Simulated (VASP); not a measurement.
The input files of a VASP run:

### INCAR
```
SYSTEM = K
PREC = Accurate
ENCUT = 400
EDIFF = 1E-6
NELM = 100
ALGO = Normal
LREAL = .FALSE.
LASPH = .TRUE.
ISMEAR = 1
SIGMA = 0.1
GGA = PE
LWAVE = .FALSE.
LCHARG = .FALSE.
ISIF = 2
NBANDS = 2
```

**KPOINTS**
```
Automatic mesh
0
Gamma
8 8 8
0 0 0
```

**POSCAR**
```
K
1
   -2.6400000000     2.6400000000     2.6400000000
    2.6400000000    -2.6400000000     2.6400000000
    2.6400000000     2.6400000000    -2.6400000000
K
1
Direct
  0.0000000000   0.0000000000   0.0000000000
```

POTCAR, in this order: K_sv (PBE.64 set). Program: vasp_std.

What VASP printed:

standard output:
```
 POSCAR found type information on POSCAR K
 POSCAR found :  1 types and       1 ions
 Reading from existing POTCAR
 Reading from existing POTCAR
 LDA part: xc-table for (Slater+PW92), standard interpolation

 -----------------------------------------------------------------------------
|                                                                             |
|     EEEEEEE  RRRRRR   RRRRRR   OOOOOOO  RRRRRR      ###     ###     ###     |
|     E        R     R  R     R  O     O  R     R     ###     ###     ###     |
|     E        R     R  R     R  O     O  R     R     ###     ###     ###     |
|     EEEEE    RRRRRR   RRRRRR   O     O  RRRRRR       #       #       #      |
|     E        R   R    R   R    O     O  R   R                               |
|     E        R    R   R    R   O     O  R    R      ###     ###     ###     |
|     EEEEEEE  R     R  R     R  OOOOOOO  R     R     ###     ###     ###     |
|                                                                             |
|     The number of bands is not sufficient to hold all electrons. I am       |
|     sorry, but this calculation does not make sense. If you want to         |
|     calculate only selected states, you need to set either EFERMI or        |
|     EREF. EREF specifies around which energy states are supposed to be      |
|     calculated.                                                             |
|     I found NBANDS = 2, NELECT = 9.                                         |
|                                                                             |
|       ---->  I REFUSE TO CONTINUE WITH THIS SICK JOB ... BYE!!! <----       |
|                                                                             |
 -----------------------------------------------------------------------------
```

Problem. Read input and log: which fault does this run have?
(A) fractional coordinates stand under the word Cartesian
(B) a hybrid functional was run with ALGO = VeryFast
(C) NBANDS is too small to hold all electrons
(D) SIGMA is far too large

Solution. C, NBANDS is too small to hold all electrons. VASP stops with an error: The number of bands is not sufficient to hold all electrons. I am sorry, but this calculation does not make sense. If you want to calculate only selected states, you need to set either EFERMI or EREF. EREF specifies around which energy states are supposed to be calculated. I found NBANDS = 2, NELECT = 9. ----> I REFUSE TO CONTINUE WITH THIS SICK JOB ... BYE!!! <----

To mend it, remove NBANDS.

The mended run (PBE GGA, plane waves, VASP's PBE PAW potentials (set 64)) converges, and its OSZICAR ends with
```
   1 F= -.10402088E+01 E0= -.10400093E+01  d E =-.598409E-03
```

The compound is K in the bcc structure. The cell was not relaxed at this level.
